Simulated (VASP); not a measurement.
# CeAl3Pd2 (P1) in VASP: notebook, part 2 of 2

VASP 6.6.1. The steps go on from the part before.

## Step 3: Single point, r2SCAN

File POSCAR:

```
CeAl3Pd2
1.0
   -0.0237780000     -0.0161850000      4.1912060000
    5.5411790000     -0.0113690000     -0.0305720000
   -2.7804360000      4.7080140000     -0.0027360000
Ce Al Pd
1 3 2
Direct
    0.4094630000      0.6620340000      0.2233120000
    0.9133530000      0.1552580000      0.2165950000
    0.9112770000      0.1637830000      0.7289540000
    0.9065170000      0.6682730000      0.7218680000
    0.4209270000      0.3155010000      0.5551840000
    0.4043560000      0.0019850000      0.9111010000
```

File INCAR.step1:

```
PREC = Accurate
ENCUT = 520
ISMEAR = -1
SIGMA = 0.15
LREAL = F
LASPH = T
NELM = 100
NBANDS = 30
GGA = PE
ALGO = Normal
EDIFF = 1E-4
LWAVE = T
LCHARG = F
```

File INCAR.step2:

```
PREC = Accurate
ENCUT = 520
EDIFF = 1E-6
ISMEAR = -1
SIGMA = 0.15
LREAL = F
LASPH = T
NELM = 100
ALGO = Normal
ISIF = 2
LWAVE = F
LCHARG = T
METAGGA = R2SCAN
LMIXTAU = T
LELF = T
LVHAR = T
NBANDS = 30
ISTART = 1
```

File KPOINTS:

```
regular mesh
0
Gamma
  3 3 3
```

Potentials or basis: VASP PAW PBE potentials, release 64 (Ce, Al, Pd).

The run is started by

```sh
$ cat potpaw_PBE.64/Ce/POTCAR potpaw_PBE.64/Al/POTCAR potpaw_PBE.64/Pd/POTCAR > POTCAR
$ cp INCAR.step1 INCAR
$ mpirun -np 1 vasp_std > vasp.out
$ cp INCAR.step2 INCAR
$ mpirun -np 1 vasp_std > vasp.out
```

OUTCAR:

```text
PREC = Accurate
   ENCUT = 520
   EDIFF = 1E-6
   ISMEAR = -1
   LREAL = F
   LASPH = T
   NELM = 100
   ISIF = 2
   METAGGA = R2SCAN
   ISTART = 1

 ion  position               nearest neighbor table
   1  0.409  0.662  0.223-   5 3.11   6 3.12   5 3.14   6 3.15   6 3.23   5 3.25
   2  0.913  0.155  0.217-   6 2.52   6 2.56   5 2.62   5 2.65   4 2.67   3 2.69   4 2.78   3 2.78

   3  0.911  0.164  0.729-   5 2.59   5 2.64   6 2.65   6 2.68   2 2.69   4 2.73   2 2.78   4 2.82

   4  0.907  0.668  0.722-   6 2.61   5 2.62   6 2.66   2 2.67   3 2.73   5 2.75   2 2.78   3 2.82

   5  0.421  0.316  0.555-   3 2.59   2 2.62   4 2.62   3 2.64   2 2.65   4 2.75   6 3.03   1 3.11
                             1 3.14   6 3.20   1 3.25   6 3.27
   6  0.404  0.002  0.911-   2 2.52   2 2.56   4 2.61   3 2.65   4 2.66   3 2.68   5 3.03   1 3.12
                             1 3.15   5 3.20   1 3.23   5 3.27

  LATTYP: Found a triclinic cell.
 ALAT       =     5.4480533763
 B/A-ratio  =     1.0036143033
 C/A-ratio  =     0.7693215190
 COS(alpha) =     0.0009404877
 COS(beta)  =     0.0123173895
 COS(gamma) =     0.4846119108

  Lattice vectors:

 A1 = (  -2.7607430000,  -4.6966450000,   0.0333080000)
 A2 = (   2.7804360000,  -4.7080140000,   0.0027360000)
 A3 = (  -0.0237780000,  -0.0161850000,   4.1912060000)

Analysis of symmetry for initial positions (statically):
=====================================================================
 Subroutine PRICEL returns:
 Original cell was already a primitive cell.

 Routine SETGRP: Setting up the symmetry group for a
 triclinic supercell.

 Subroutine GETGRP returns: Found  1 space group operations
 (whereof  1 operations were pure point group operations)
 out of a pool of  2 trial point group operations.

The static configuration has the point symmetry C_1 .

[... 126 lines left out ...]
   IALGO  =     38    algorithm
   IMIX   =      4    mixing-type and parameters
     AMIX     =   0.40;   BMIX     =  1.00
     AMIX_MAG =   1.60;   BMIX_MAG =  1.00
  volume/ion in A,a.u.               =      18.20       122.82
  Fermi-wavevector in a.u.,A,eV,Ry     =   1.181024  2.231812 18.977643  1.394817
  Thomas-Fermi vector in A             =   2.317305
   LORBIT       =      0    0 simple, 1 ext, 2 COOP (PROOUT), +10 PAW based schemes
   METAGGA = R2SCAN    functional components
   LHFCALC =     F    Hartree Fock is set to
   AEXX    =    0.0000 exact exchange contribution
   IVDW    =     0    specifies the selected vdW correction
   LEPSILON=     F    determine dielectric tensor
   LRPA    =     F    only Hartree local field effects (RPA)
 non-spin polarized calculation
  energy-cutoff  :      520.00
  volume of cell :      109.20
 maximum number of plane-waves:      2962
   NGX = 15   NGY = 21   NGZ = 21

 number of electron      41.0000003 magnetization

 Free energy of the ion-electron system (eV)
  ---------------------------------------------------
  ext. energy  EPLUGINS =         0.00000000
  ---------------------------------------------------
  free energy    TOTEN  =      -102.15572743 eV

  energy without entropy =     -101.65106451  energy(sigma->0) =     -101.90339597

 E-fermi :   8.5436     XC(G=0): -11.9100

 val. band max:        8.5355351441   @ k =  -0.3333   0.0000   0.3333
 cond. band min:       8.5685906199   @ k =   0.0000  -0.3333   0.3333
 fundamental gap:      0.0330554758
 Fermi energy:         8.5436109562

 k-point     1 :       0.0000    0.0000    0.0000
  band No.  band energies     occupation
      1     -27.3351      2.00000
      2      -9.7124      2.00000
      3      -9.7078      2.00000
      4      -9.5034      2.00000
      5      -1.2781      2.00000
      6       2.4411      2.00000
[... 451 lines left out ...]
     29      10.6705      0.00000
     30      11.1991      0.00000

------------------------ aborting loop because EDIFF is reached ----------------------------------------

  FORCE on cell =-STRESS in cart. coord.  units (eV):
  Direction    XX          YY          ZZ          XY          YZ          ZX
  --------------------------------------------------------------------------------------
  -------------------------------------------------------------------------------------
  Total       -1.8784252     -0.4514337      0.5212819      0.2134961      0.2919003      0.4665742
  in kB      -27.5595525     -6.6232664      7.6480532      3.1323352      4.2826521      6.8454030
  external PRESSURE =      -8.8449219 kB  Pullay stress =       0.0000000 kB

 VOLUME and BASIS-vectors are now :
 -----------------------------------------------------------------------------
  energy-cutoff  :      520.00
  volume of cell :      109.20
      direct lattice vectors                 reciprocal lattice vectors
    -0.023778000 -0.016185000  4.191206000     0.001318327  0.000917234  0.238605831
     5.541179000 -0.011369000 -0.030572000     0.180693887  0.106714152  0.001437225
    -2.780436000  4.708014000 -0.002736000     0.000440875  0.212664635  0.000823739

 POSITION                                       TOTAL-FORCE (eV/Angst)
 -----------------------------------------------------------------------------------
      3.03781      1.03720      1.69529        -0.148384      0.155232      0.041308
      0.23637      1.00318      3.82271         0.085438      0.690668     -0.080175
     -1.14093      3.41531      3.81235         0.146699     -0.166522      0.026009
      1.67436      3.37630      3.77699        -0.418587     -0.255707      0.087822
      0.19459      2.60341      1.75303         0.258400      0.083547     -0.297931
     -2.53187      4.28291      1.69219         0.076435     -0.507218      0.222966
 -----------------------------------------------------------------------------------
    total drift:                               -0.000009      0.000223      0.000961

  FREE ENERGIE OF THE ION-ELECTRON SYSTEM (eV)
  ---------------------------------------------------
  free  energy   TOTEN  =      -102.1557274289 eV

  energy  without entropy=     -101.6510645149  energy(sigma->0) =     -101.90339597
```

Wall time 3.2 min (1 thread of AMD EPYC 7R13 (Zen 3), shared host); peak memory 0.24 GiB.

Results:

| Quantity | Value |
| --- | --- |
| Free energy | -102.1557 eV |
| Pressure | -0.9 GPa |
| Largest force | 0.701 eV/Å |
| Band gap on the k mesh | zero (an odd number of electrons rules out a gap without spin polarisation) |

Forces on the atoms (eV/Å):
```
Ce  -0.148  0.155  0.041
Al   0.085  0.691 -0.080
Al   0.147 -0.167  0.026
Al  -0.419 -0.256  0.088
Pd   0.258  0.084 -0.298
Pd   0.076 -0.507  0.223
```

Stress tensor (GPa, compression positive):
```
-2.76  0.31  0.68
 0.31 -0.66  0.43
 0.68  0.43  0.76
```

Levels at points of the mesh, in eV from the Fermi level:
```tsv
k point	band 18	band 19	band 20	band 21	band 22	band 23	band 24	band 25
(0.00, 0.00, 0.00)	-1.13	-0.93	-0.85	-0.78	-0.58	0.56	0.65	0.65
```

Caveat: the k points lie up to 0.50 Å⁻¹ apart, too coarse for converged energies and pressures of a metal; the PAW data sets were made with another functional, which shifts forces and pressure a little; spin-orbit coupling is left out, which moves the levels of the heavy elements; semilocal functionals describe open f shells poorly, which spoils levels, moments and volumes.

The gap in the log of VASP goes by the Fermi energy; the results here count the filled bands.